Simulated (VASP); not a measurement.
OSZICAR of a VASP run on SiC (zinc blende):

OSZICAR:
```
       N       E                     dE             d eps       ncg     rms          rms(c)
DAV:   1     0.900752448758E+01    0.90075E+01   -0.46812E+03   904   0.995E+02
DAV:   2    -0.173281340132E+02   -0.26336E+02   -0.24718E+02  1296   0.121E+02
DAV:   3    -0.178052673818E+02   -0.47713E+00   -0.47713E+00   960   0.203E+01
DAV:   4    -0.178071297890E+02   -0.18624E-02   -0.18624E-02  1520   0.141E+00
DAV:   5    -0.178071300951E+02   -0.30608E-06   -0.30608E-06   944   0.165E-02    0.919E+00
DAV:   6    -0.159876154738E+02    0.18195E+01   -0.72101E+00   944   0.154E+01    0.412E+00
DAV:   7    -0.159049371728E+02    0.82678E-01   -0.39411E-01  1392   0.434E+00    0.183E+00
DAV:   8    -0.158903892391E+02    0.14548E-01   -0.20231E-02   920   0.124E+00    0.152E-01
DAV:   9    -0.158903756105E+02    0.13629E-04   -0.71333E-04  1432   0.218E-01    0.103E-01
DAV:  10    -0.158904119348E+02   -0.36324E-04   -0.77219E-05  1080   0.712E-02    0.216E-02
DAV:  11    -0.158904119198E+02    0.14975E-07   -0.99921E-06  1256   0.202E-02
   1 F= -.14651502E+02 E0= -.14651502E+02  d E =-.146515E+02
```

### Question
Which electronic solver shows in the log?

### Answer
It is blocked Davidson (ALGO = Normal, or the opening steps of other solvers). The INCAR had ALGO = Normal.

### Question
Can the final energy be trusted as converged?

### Answer
The calculation finished and met its thresholds. It stopped with EDIFF = 1E-6, NELM = 100, NSW = 40 and EDIFFG = -0.02 after 1 ionic step (PBEsol GGA, plane waves, VASP's PBE PAW potentials (set 64)).

The compound is SiC in the zinc blende structure. This run relaxes it under an external pressure of 10 GPa (PSTRESS = 100), so the F on the last line is the enthalpy E + PV, which lies above the last electronic energy.
